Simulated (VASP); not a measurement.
Calculation: PBE GGA with D4 dispersion, VASP's PBE PAW potentials (set 64) (plane waves; VASP).

VASP input:

**INCAR**
```
# general
SYSTEM   =  EuO
PREC     =  Accurate
ENCUT    =  520   # plane-wave cut-off (eV)
LREAL    =  .FALSE.
LASPH    =  .TRUE.
ICHARG   =  11

# electronic loop
EDIFF    =  1E-7   # SCF stop (eV)
NELM     =  100   # most electronic steps
ALGO     =  Normal   # blocked Davidson
LMAXMIX  =  6

# smearing
ISMEAR   =  0   # Gaussian
SIGMA    =  0.05   # width (eV)

# functional
GGA      =  PE   # PBE
IVDW     =  13

# output
LWAVE    =  .FALSE.
LCHARG   =  .FALSE.
LORBIT   =  11
```

### POSCAR
```
EuO
1
    0.0000000000     2.4673926078     2.4673926078
    2.4673926078     0.0000000000     2.4673926078
    2.4673926078     2.4673926078     0.0000000000
Eu O
1 1
Direct
  0.0000000000   0.0000000000   0.0000000000
  0.5000000000   0.5000000000   0.5000000000
```

**KPOINTS**
```
k-points along high-symmetry lines
15
Line-mode
Reciprocal
  0.000000   0.000000   0.000000 ! GAMMA
  0.500000   0.000000   0.500000 ! X

  0.500000   0.000000   0.500000 ! X
  0.625000   0.250000   0.625000 ! U

  0.375000   0.375000   0.750000 ! K
  0.000000   0.000000   0.000000 ! GAMMA

  0.000000   0.000000   0.000000 ! GAMMA
  0.500000   0.500000   0.500000 ! L

  0.500000   0.500000   0.500000 ! L
  0.500000   0.250000   0.750000 ! W

  0.500000   0.250000   0.750000 ! W
  0.500000   0.000000   0.500000 ! X
```

POTCAR, in this order: Eu_2 O (PBE.64 set). Program: vasp_std. Read from the step before: CHGCAR.

Output of the run:

### OUTCAR
```
 ion  position               nearest neighbor table
   1  0.000  0.000  0.000-   2 2.47   2 2.47   2 2.47   2 2.47   2 2.47   2 2.47
   2  0.500  0.500  0.500-   1 2.47   1 2.47   1 2.47   1 2.47   1 2.47   1 2.47
  LATTYP: Found a face centered cubic cell.
 ALAT       =     4.9347852156
 Subroutine PRICEL returns:
 Original cell was already a primitive cell.
 Subroutine GETGRP returns: Found 48 space group operations
The static configuration has the point symmetry O_h .
The dynamic configuration has the point symmetry O_h .
 Subroutine INISYM returns: Found 48 space group operations
   k-points           NKPTS =     90   k-points in BZ     NKDIM =     90   number of bands    NBANDS=     11
   number of dos      NEDOS =    301   number of ions     NIONS =      2
   total plane-waves  NPLWV =  21952
   dimension x,y,z NGX =    28 NGY =   28 NGZ =   28
   dimension x,y,z NGXF=    56 NGYF=   56 NGZF=   56
   ions per type =               1   1
   PREC   = accura    normal or accurate (medium, high low for compatibility)
   ISTART =      0    job   : 0-new  1-cont  2-samecut
   ICHARG =     11    charge: 1-file 2-atom 10-const
   ISPIN  =      1    spin polarized calculation?
   LNONCOLLINEAR =      F non collinear calculations
   LSORBIT =      F    spin-orbit coupling
   INIWAV =      1    electr: 0-lowe 1-rand  2-diag
   ENCUT  =  520.0 eV  38.22 Ry    6.18 a.u.   6.49  6.49  6.49*2*pi/ulx,y,z
   NELM   =    100;   NELMIN=  2; NELMDL= -5     # of ELM steps
   EDIFF  = 0.1E-06   stopping-criterion for ELM
   LREAL  =      F    real-space projection
   NLSPLINE    = F    spline interpolate recip. space projectors
   LMAXMIX     =    6 max onsite mixed and CHGCAR
   VOSKOWN=      0    Vosko Wilk Nusair interpolation
   EDIFFG = 0.1E-05   stopping-criterion for IOM
   NSW    =      0    number of steps for IOM
   NBLOCK =      1;   KBLOCK =      1    inner block; outer block
   IBRION =     -1    ionic relax: 0-MD 1-quasi-New 2-CG
   NFREE  =      0    steps in history (QN), initial steepest desc. (CG)
   ISIF   =      2    stress and relaxation
   ISYM   =      2    0-nonsym 1-usesym 2-fastsym
   TEIN   =    0.0    initial temperature
   TEBEG  =    0.0;   TEEND  =   0.0 temperature during run
...
```

### OSZICAR
```
       N       E                     dE             d eps       ncg     rms          rms(c)
DAV:   1     0.882192845191E+02    0.88219E+02   -0.63059E+03  2028   0.122E+03
DAV:   2    -0.215495459840E+01   -0.90374E+02   -0.85245E+02  2807   0.325E+02
DAV:   3    -0.112604604276E+02   -0.91055E+01   -0.79248E+01  3245   0.923E+01
DAV:   4    -0.114520324575E+02   -0.19157E+00   -0.19108E+00  3109   0.113E+01
DAV:   5    -0.114536761135E+02   -0.16437E-02   -0.16420E-02  2853   0.816E-01
DAV:   6    -0.114537197298E+02   -0.43616E-04   -0.43608E-04  2889   0.102E-01
DAV:   7    -0.114537201901E+02   -0.46028E-06   -0.46026E-06  3009   0.112E-02
DAV:   8    -0.114537201964E+02   -0.63054E-08   -0.62955E-08  2118   0.114E-03
   1 F= -.11987644E+02 E0= -.11987644E+02  d E =-.247550E-12
```

OUTCAR:
```
 val. band max:        1.7041514108   @ k =   0.5000   0.0000   0.5000

 cond. band min:       4.3544164963   @ k =   0.5000   0.0000   0.5000



 k-point     1 :       0.0000    0.0000    0.0000
  band No.  band energies     occupation
      1     -13.7646      2.00000
      2     -12.5637      2.00000
      3     -12.5637      2.00000
      4     -12.5637      2.00000
      5       1.6163      2.00000
      6       1.6163      2.00000
      7       1.6163      2.00000
      8       6.3412      0.00000
      9       7.7312      0.00000
     10       7.7312      0.00000
     11       7.7312      0.00000

 k-point     2 :       0.0357    0.0000    0.0357
  band No.  band energies     occupation
      1     -13.8477      2.00000
      2     -12.5714      2.00000
      3     -12.5714      2.00000
      4     -12.4773      2.00000
      5       1.5006      2.00000
      6       1.6089      2.00000
      7       1.6089      2.00000
      8       6.4366      0.00000
      9       7.6520      0.00000
     10       7.8013      0.00000
     11       7.8013      0.00000

 k-point     3 :       0.0714    0.0000    0.0714
  band No.  band energies     occupation
      1     -14.0399      2.00000
      2     -12.5940      2.00000
      3     -12.5940      2.00000
      4     -12.2794      2.00000
      5       1.2029      2.00000
      6       1.5889      2.00000
      7       1.5889      2.00000
      8       6.6821      0.00000
      9       7.4325      0.00000
     10       8.0073      0.00000
     11       8.0074      0.00000

 k-point     4 :       0.1071    0.0000    0.1071
  band No.  band energies     occupation
      1     -14.2622      2.00000
      2     -12.6302      2.00000
      3     -12.6302      2.00000
      4     -12.0588      2.00000
      5       0.8262      2.00000
      6       1.5626      2.00000
      7       1.5626      2.00000
      8       7.0027      0.00000
      9       7.1155      0.00000
     10       8.3383      0.00000
...
```

The 4f electrons are frozen in the core of the lanthanide potential, so 4f levels, which can set the real gap, and their magnetism are missing. The density is held fixed in this step, so its total energy and stress have no physical meaning.

The compound is EuO in the rock salt structure. It was relaxed first, which changed the volume by -12 %.
